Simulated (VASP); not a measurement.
A VASP 6.6.1 single-point calculation on SrZrO3

INCAR

```
PREC = Accurate
LREAL = .FALSE.
ISIF = 2
ENCUT = 520
EDIFF = 1E-7
NSW = 0
LWAVE = .FALSE.
LCHARG = .FALSE.
NBANDS = 28
METAGGA = MS2
LASPH = .TRUE.
IBRION = -1
SIGMA = 0.02
ISMEAR = -1
NELM = 82
```

KPOINTS

```
KPOINTS created by Atomic Simulation Environment
0
Gamma
6 6 6
0 0 0
```

POSCAR

```
Sr Zr O
 1.0000000000000000
     4.3135742986999999    0.0000000000000000    0.0000000000000000
     0.0000000000000000    4.3135742986999999    0.0000000000000000
     0.0000000000000000    0.0000000000000000    4.0803361820999999
 Sr  Zr  O
   1   1   3
Cartesian
  0.0000000000000000  0.0000000000000000  0.0000000000000000
  2.1567871493499999  2.1567871493499999  2.0401680910500004
  2.1567871493499999  2.1567871493499999  0.0000000000000000
  2.1567871493499999  0.0000000000000000  2.0401680910500004
  0.0000000000000000  2.1567871493499999  2.0401680910500004
```

The recommended PBE PAW datasets give the neutral cell 40 valence electrons.

Command

```
mpirun -np 1 vasp_std
```

OSZICAR

```
N       E                     dE             d eps       ncg     rms          rms(c)
DAV:   1     0.232624415016E+03    0.23262E+03   -0.20919E+04  2240   0.134E+03
DAV:   2    -0.759124482684E+02   -0.30854E+03   -0.29772E+03  2768   0.342E+02
DAV:   3    -0.108062170120E+03   -0.32150E+02   -0.31522E+02  4372   0.782E+01
DAV:   4    -0.109452541716E+03   -0.13904E+01   -0.13509E+01  2836   0.163E+01
DAV:   5    -0.109498762740E+03   -0.46221E-01   -0.46044E-01  3092   0.227E+00    0.542E+01
DAV:   6    -0.446803964256E+02    0.64818E+02   -0.23244E+02  3112   0.586E+01    0.223E+01
DAV:   7    -0.525001552313E+02   -0.78198E+01   -0.56938E+01  2828   0.352E+01    0.185E+01
DAV:   8    -0.507052971076E+02    0.17949E+01   -0.31318E+00  3636   0.107E+01    0.100E+01
DAV:   9    -0.486968638153E+02    0.20084E+01   -0.32350E+00  3544   0.729E+00    0.262E+00
DAV:  10    -0.487293704180E+02   -0.32507E-01   -0.19029E-01  3216   0.292E+00    0.188E+00
DAV:  11    -0.487268399752E+02    0.25304E-02   -0.21867E-02  2964   0.108E+00    0.432E-01
DAV:  12    -0.487276879477E+02   -0.84797E-03   -0.17946E-03  3604   0.349E-01    0.236E-01
DAV:  13    -0.487270160801E+02    0.67187E-03   -0.75683E-04  3844   0.169E-01    0.123E-01
DAV:  14    -0.487269506001E+02    0.65480E-04   -0.32308E-04  3640   0.752E-02    0.286E-02
DAV:  15    -0.487269583392E+02   -0.77392E-05   -0.54657E-05  3824   0.317E-02    0.249E-02
DAV:  16    -0.487269580061E+02    0.33316E-06   -0.71301E-06  2516   0.215E-02    0.817E-03
DAV:  17    -0.487269578577E+02    0.14837E-06   -0.14969E-06  3548   0.572E-03    0.520E-03
DAV:  18    -0.487269577656E+02    0.92115E-07   -0.14074E-07  1876   0.281E-03
   1 F= -.48726958E+02 E0= -.48726958E+02  d E =-.946357E-13
```

From OUTCAR

```
k-points           NKPTS =     40   k-points in BZ     NKDIM =     40   number of bands    NBANDS=     28

   NELECT =      40.0000    total number of electrons

   dimension x,y,z NGX =    32 NGY =   32 NGZ =   30
   dimension x,y,z NGXF=    64 NGYF=   64 NGZF=   60

  energy-cutoff  :      520.00
  volume of cell :       75.92
      direct lattice vectors                 reciprocal lattice vectors
     4.313574299  0.000000000  0.000000000     0.231826307  0.000000000  0.000000000
     0.000000000  4.313574299  0.000000000     0.000000000  0.231826307  0.000000000
     0.000000000  0.000000000  4.080336182     0.000000000  0.000000000  0.245077845

 k-points in reciprocal lattice and weights: KPOINTS created by Atomic Simulation Env
   0.00000000  0.00000000  0.00000000       0.005
   0.16666667  0.00000000  0.00000000       0.019
   0.33333333  0.00000000  0.00000000       0.019
   0.50000000  0.00000000  0.00000000       0.009
   0.16666667  0.16666667  0.00000000       0.019
   0.33333333  0.16666667  0.00000000       0.037
   0.50000000  0.16666667  0.00000000       0.019
   0.33333333  0.33333333  0.00000000       0.019
   ...

 E-fermi :   3.6792

 k-point     1 :       0.0000    0.0000    0.0000
  band No.  band energies     occupation
      1     -45.3560      2.00000
      2     -31.5881      2.00000
      3     -22.8720      2.00000
      4     -22.8388      2.00000
      5     -22.8388      2.00000
      6     -14.6985      2.00000
      7     -14.2302      2.00000
      8     -14.0632      2.00000
      9     -12.9906      2.00000
     10     -12.9906      2.00000
     11     -12.9534      2.00000
     12       1.1530      2.00000
     13       1.1530      2.00000
     14       1.5124      2.00000
     15       2.1680      2.00000
     16       2.1680      2.00000
     17       2.3475      2.00000
     18       2.7120      2.00000
     19       2.7120      2.00000
     20       2.7887      2.00000
     21       6.4922      0.00000
     22       6.7197      0.00000
     23       6.7197      0.00000
     24       7.6389      0.00000
     25       8.2071      0.00000
     26       8.5558      0.00000
     27      10.3525      0.00000
     28      11.0972      0.00000

 k-point     2 :       0.1667    0.0000    0.0000
  band No.  band energies     occupation
      1     -45.3554      2.00000
      2     -31.5871      2.00000
      3     -22.8909      2.00000
      4     -22.8710      2.00000
      5     -22.8376      2.00000
      6     -14.7246      2.00000
      7     -14.2013      2.00000
      8     -13.9499      2.00000
      9     -12.9886      2.00000
     10     -12.9510      2.00000
     11     -12.9078      2.00000
     12       0.8776      2.00000
     13       1.1332      2.00000
     14       1.4835      2.00000
     15       1.9666      2.00000
     16       1.9839      2.00000
     17       2.0872      2.00000
     18       2.1418      2.00000
     19       2.6392      2.00000
     20       2.7290      2.00000
     21       6.7926      0.00000
     22       7.0116      0.00000
     23       7.2118      0.00000
     24       8.1621      0.00000
     25       8.5533      0.00000
     26       8.8754      0.00000
     27      10.7187      0.00000
     28      11.2558      0.00000

 ...

  Total       -5.8384840     -5.8384840      0.1289907      0.0000000     -0.0000000      0.0000000
  in kB     -123.2083569   -123.2083569      2.7220656      0.0000000     -0.0000000      0.0000000
  external PRESSURE =     -81.2315494 kB  Pullay stress =       0.0000000 kB

 POSITION                                       TOTAL-FORCE (eV/Angst)
 -----------------------------------------------------------------------------------
      0.00000      0.00000      0.00000         0.000000      0.000000      0.000000
      2.15679      2.15679      2.04017         0.000000      0.000000      0.000000
      2.15679      2.15679      0.00000         0.000000      0.000000      0.000000
      2.15679      0.00000      2.04017         0.000000      0.000000      0.000000
      0.00000      2.15679      2.04017         0.000000      0.000000      0.000000
 -----------------------------------------------------------------------------------
    total drift:                                0.000000     -0.000000     -0.000000

  FREE ENERGIE OF THE ION-ELECTRON SYSTEM (eV)
  ---------------------------------------------------
  free  energy   TOTEN  =       -48.7269577656 eV

  energy  without entropy=      -48.7269577656  energy(sigma->0) =      -48.72695777
```

It converged. Results: gap between bands v and c on the k mesh 3.34 eV; least direct gap on the k mesh 3.70 eV; pressure -8.1 GPa. Band v is the last that the valence electrons fill when counted band by band, and c is the next.

On sound settings PBE gives a gap of 3.06 eV on its mesh and a pressure of -5.2 GPa for the intended cell.

The run took about 2.7 min on one core of a shared host (Intel Xeon Platinum 8488C) and held 0.23 GiB at most.
